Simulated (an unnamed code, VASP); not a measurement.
# InP: VASP beside the unnamed code, part 2 of 2

Wanted: the spread between two codes on one cell, functional and k mesh. The cell is generated by rule, not measured, and may not be a known phase. Of the first pair: The structure shown is the start of the unnamed-code relaxation below; VASP solves that cell, so the two are compared at the walk's first step.

VASP 6.6.1 and the unnamed code.

So far: The structure; the unnamed code: relaxation, PBEsol; VASP: single point, PBEsol, start cell, pair 1.

### 3. VASP: single point, PBEsol, start cell, pair 1 (continued)

Level of this step: PBEsol; plane waves and PAW (In_d, P); invented cell (VASP).

Numbers of over 12 decimals in the logs are rounded to 6 here.

OUTCAR, selected parts (step 3):

```text
ion  position               nearest neighbor table
   1  0.000  0.000  0.000-   6 2.54   6 2.54   6 2.54   4 2.62
   2  0.333  0.667  0.333-   4 2.54   4 2.54   4 2.54   5 2.62
   3  0.667  0.333  0.667-   5 2.54   5 2.54   5 2.54   6 2.62
   4  0.000  0.000  0.250-   2 2.54   2 2.54   2 2.54   1 2.62
   5  0.333  0.667  0.583-   3 2.54   3 2.54   3 2.54   2 2.62
   6  0.667  0.333  0.917-   1 2.54   1 2.54   1 2.54   3 2.62

  LATTYP: Found a hexagonal cell.
 ALAT       =     4.1330000000
 C/A-ratio  =     2.5314589886

 Subroutine GETGRP returns: Found  6 space group operations
 (whereof  6 operations were pure point group operations)

The static configuration has the point symmetry C_3v.

 Found     24 irreducible k-points:

   k-points           NKPTS =     24   k-points in BZ     NKDIM =     24   number of bands    NBANDS=     33

   dimension x,y,z NGX =    28 NGY =   28 NGZ =   70
   dimension x,y,z NGXF=    56 NGYF=   56 NGZF=  140

   ENCUT  =  400.0 eV  29.40 Ry    5.42 a.u.   6.74  6.74 17.06*2*pi/ulx,y,z

   NELECT =      54.0000    total number of electrons

 k-points in reciprocal lattice and weights: Automatic mesh
   0.00000000  0.00000000  0.00000000       0.007
   0.16666667  0.00000000  0.00000000       0.042
   0.33333333  0.00000000  0.00000000       0.042
   0.50000000  0.00000000  0.00000000       0.021
   0.16666667  0.16666667  0.00000000       0.042
   0.33333333  0.16666667  0.00000000       0.083
   0.33333333  0.33333333  0.00000000       0.014
   0.00000000  0.00000000  0.25000000       0.014
   0.16666667  0.00000000  0.25000000       0.042
[...]
0.33333333  0.16666667  0.50000000       0.083
   0.33333333  0.33333333  0.50000000       0.014

 average (electrostatic) potential at core
       1 -95.7321       2 -95.7321       3 -95.7321       4 -82.9911       5 -82.9911
       6 -82.9911

 E-fermi :   5.0797

 k-point     1 :       0.0000    0.0000    0.0000
  band No.  band energies     occupation
    ...
     23       4.1802      2.00000
     24       4.1802      2.00000
     25       4.7503      2.00000
     26       4.8618      2.00000
     27       4.8618      2.00000
     28       5.2976      0.00000
     29       6.5092      0.00000
     30       6.5092      0.00000
     31       8.5954      0.00000
     32       8.9853      0.00000
    ...

 k-point     2 :       0.1667    0.0000    0.0000
  band No.  band energies     occupation
    ...
     23       3.1044      2.00000
     24       3.5818      2.00000
     25       4.0932      2.00000
     26       4.4315      2.00000
     27       4.4946      2.00000
     28       6.5189      0.00000
     29       7.5300      0.00000
     30       7.6403      0.00000
     31       8.5747      0.00000
     32       8.8602      0.00000
    ...

 k-point     3 :       0.3333    0.0000    0.0000
  band No.  band energies     occupation
    ...
     23       2.3587      2.00000
     24       2.9142      2.00000
     25       3.6534      2.00000
     26       3.7043      2.00000
     27       3.7765      2.00000
     28       6.9722      0.00000
     29       6.9936      0.00000
     30       7.6209      0.00000
     31       7.6471      0.00000
     32       8.7073      0.00000
    ...

  Total        0.4505484      0.4505484     -3.5429356      0.0000000      0.0000000      0.0000000
  in kB        4.6639544      4.6639544    -36.6755041      0.0000000      0.0000000      0.0000000
  external PRESSURE =      -9.1158651 kB  Pullay stress =       0.0000000 kB

  energy-cutoff  :      400.00
  volume of cell :      154.77
      direct lattice vectors                 reciprocal lattice vectors
     4.133000000  0.000000000  0.000000000     0.241954996  0.139692782  0.000000000
    -2.066500000  3.579283000  0.000000000     0.000000000  0.279385564  0.000000000
     0.000000000  0.000000000 10.462520000     0.000000000  0.000000000  0.095579268

 POSITION                                       TOTAL-FORCE (eV/Angst)
 -----------------------------------------------------------------------------------
      0.00000      0.00000      0.00000         0.000000      0.000000      0.241039
     -0.00000      2.38619      3.48751        -0.000000     -0.000000      0.241039
      2.06650      1.19309      6.97501         0.000000     -0.000000      0.241039
      0.00000      0.00000      2.61563        -0.000000      0.000000     -0.241039
     -0.00000      2.38619      6.10314        -0.000000      0.000000     -0.241039
      2.06650      1.19309      9.59064        -0.000000     -0.000000     -0.241039
 -----------------------------------------------------------------------------------
    total drift:                               -0.000001     -0.000001      0.000245

  FREE ENERGIE OF THE ION-ELECTRON SYSTEM (eV)
  ---------------------------------------------------
  free  energy   TOTEN  =       -27.3975962352 eV

  energy  without entropy=      -27.3975962352  energy(sigma->0) =      -27.39759624

 total charge
# of ion       s       p       d       tot
------------------------------------------
    1        0.828   0.751   9.897  11.476
    2        0.828   0.751   9.897  11.476
    3        0.828   0.751   9.897  11.476
    4        1.030   1.465   0.000   2.494
    5        1.030   1.465   0.000   2.494
    6        1.030   1.465   0.000   2.494
--------------------------------------------------
tot          5.574   6.646  29.691  41.911

[... 3 further parts left out ...]
```

The run ends at a pressure of -0.91 GPa, with forces up to 0.24 eV/Å.

### 4. Side by side

Known differences besides the potentials themselves: fixed occupations in the unnamed code, narrow Gaussian smearing in VASP; the cutoff is 420 eV in the unnamed code and 400 eV in VASP; the unnamed code makes its cores anew for this functional, VASP keeps those of its PBE data sets. Total energies have different zeros and are not compared.

Forces (eV/Å; atoms numbered as in POSCAR):

| atom | unnamed code x, y, z | VASP x, y, z |
| --- | --- | --- |
| In1 | 0.000, 0.000, 0.243 | 0.000, 0.000, 0.241 |
| In2 | 0.000, 0.000, 0.243 | 0.000, 0.000, 0.241 |
| In3 | 0.000, 0.000, 0.243 | 0.000, 0.000, 0.241 |
| P4 | 0.000, 0.000, -0.243 | 0.000, 0.000, -0.241 |
| P5 | 0.000, 0.000, -0.243 | 0.000, 0.000, -0.241 |
| P6 | 0.000, 0.000, -0.243 | 0.000, 0.000, -0.241 |

The forces differ by 1.2 meV/Å r.m.s., which is 0.9 % of the r.m.s. force of 0.139 eV/Å (both taken over all components).

### 5. The unnamed code: relaxation, PBEsol

This run makes the geometry at which the two programs are then compared. The cell compared in this pair holds 151.08 Å³, against 154.77 Å³ for the pair before.

The structure compared here is the end of the unnamed-code relaxation.

This is the run of step 2 again, met here at its other cell.

### 6. VASP: single point, PBEsol, cell relaxed in part, pair 2

The same cell, functional and mesh now go to VASP, with its own data sets.

INCAR

```
SYSTEM = InP
PREC = Accurate
ENCUT = 500
EDIFF = 1E-06
NELM = 120
ISMEAR = 0
SIGMA = 0.01
LREAL = .FALSE.
ALGO = Normal
GGA = PS
NBANDS = 33
LORBIT = 11
LWAVE = .FALSE.
LCHARG = .FALSE.
ISIF = 2
LASPH = .TRUE.
GGA_COMPAT = .FALSE.
EFERMI = MIDGAP
KPAR = 2
```

POSCAR

```
InP
1.0
    4.1330000000      0.0000000000      0.0000000000
   -2.0665000000      3.5792829938      0.0000000000
    0.0000000000      0.0000000000     10.2130196919
In P
3 3
Direct
    0.0000000000      0.0000000000      0.0005030324
    0.3333333333      0.6666666667      0.3338363657
    0.6666666667      0.3333333333      0.6671696991
    0.0000000000      0.0000000000      0.2494969676
    0.3333333333      0.6666666667      0.5828303009
    0.6666666667      0.3333333333      0.9161636343
```

KPOINTS

```
Automatic mesh
0
Gamma
6 6 4
0 0 0
```

Potentials, in the order of the species: In_d and P (PBE family, release 64).

Command:

```bash
> mpirun -np 2 vasp_std
```

What it wrote:

```text
[banner, memory and clock lines left out]
running    2 mpi-ranks, on    1 nodes
[...]
[... a notice as in an earlier step ...]

 LDA part: xc-table for (Slater+PW92), standard interpolation
 POSCAR, INCAR and KPOINTS ok, starting setup
[...]
entering main loop
       N       E                     dE             d eps       ncg     rms          rms(c)
DAV:   1     0.492338605159E+03    0.49234E+03   -0.24193E+04  1584   0.182E+03
DAV:   2     0.302219787476E+02   -0.46212E+03   -0.45413E+03  1593   0.449E+02
DAV:   3    -0.258456245117E+02   -0.56068E+02   -0.55222E+02  1980   0.176E+02
DAV:   4    -0.285361394904E+02   -0.26905E+01   -0.26816E+01  1956   0.389E+01
[...]
DAV:  12    -0.274454124821E+02    0.52135E-06   -0.54522E-05  1832   0.477E-02    0.328E-02
DAV:  13    -0.274454155635E+02   -0.30814E-05   -0.17613E-05  2194   0.223E-02    0.808E-03
DAV:  14    -0.274454148664E+02    0.69708E-06   -0.36735E-06  1461   0.146E-02
   1 F= -.27445415E+02 E0= -.27445415E+02  d E =0.000000E+00
```

Parts of OUTCAR (step 6):

```text
  Total        0.7898124      0.7898124     -0.0211440      0.0000000      0.0000000     -0.0000000
  in kB        8.3756578      8.3756578     -0.2242237      0.0000000      0.0000000     -0.0000000
  external PRESSURE =       5.5090306 kB  Pullay stress =       0.0000000 kB

 POSITION                                       TOTAL-FORCE (eV/Angst)
 -----------------------------------------------------------------------------------
      0.00000      0.00000      0.00514        -0.000000     -0.000000     -0.000049
     -0.00000      2.38619      3.40948         0.000000     -0.000000     -0.000049
      2.06650      1.19309      6.81382        -0.000000     -0.000000     -0.000049
      0.00000      0.00000      2.54812        -0.000000      0.000000      0.000049
     -0.00000      2.38619      5.95246        -0.000000      0.000000      0.000049
      2.06650      1.19309      9.35680         0.000000      0.000000      0.000049
 -----------------------------------------------------------------------------------
    total drift:                               -0.000001     -0.000000      0.000219

  FREE ENERGIE OF THE ION-ELECTRON SYSTEM (eV)
  ---------------------------------------------------
  free  energy   TOTEN  =       -27.4454148664 eV

  energy  without entropy=      -27.4454148664  energy(sigma->0) =      -27.44541487

[... 1 part as in an earlier step ...]

[... 2 further parts left out ...]
[key lines of the parts left out:]
E-fermi :   5.4036
```

The run ends at a pressure of 0.55 GPa.

### 7. Comparison

What differs besides the data sets and the points named for the pairs above, as far as they apply: the cutoff is 420 eV in the unnamed code and 500 eV in VASP; the unnamed code's pressure holds a Pulay correction, VASP's none. Total energies have different zeros and are not compared.

Both answers:

| quantity | unnamed code | VASP | difference |
| --- | --- | --- | --- |
| pressure (GPa) | 0.57 | 0.55 | +0.02 |
| gap on the k mesh (eV) | 0.590 | 0.589 | +0.002 |

A gap on the mesh is an upper bound, since the band edges may lie between its points.

### 8. Outcome

| Property | Result |
| --- | --- |
| r.m.s. force difference (single point, PBEsol, start cell, pair 1) | 1.2 meV/Å |
| difference in gap on the k mesh (single point, PBEsol, cell relaxed in part, pair 2) | 0.0017 eV |

In words: The r.m.s. force difference is 1.2 meV/Å (single point, PBEsol, start cell, pair 1), within the 12 meV/Å picked in this series as the mark of a large difference. How closely two codes agree says nothing of how well the functional describes the real material.

[Lines on the potential files, build, host, timing and source positions are cut from VASP's logs without a mark.]

[Logs are printed without paths, hosts, clocks, repeated set-up lines and the standing remarks that a program may print on its own settings, such as how far it seeks lower states.]

[Hosts, paths, dates, database ids (printed as entryN), source tags and the programs' standing remarks are cut or masked in the printed files.]

[VASP runs that did not converge can be left out without a line of their own.]
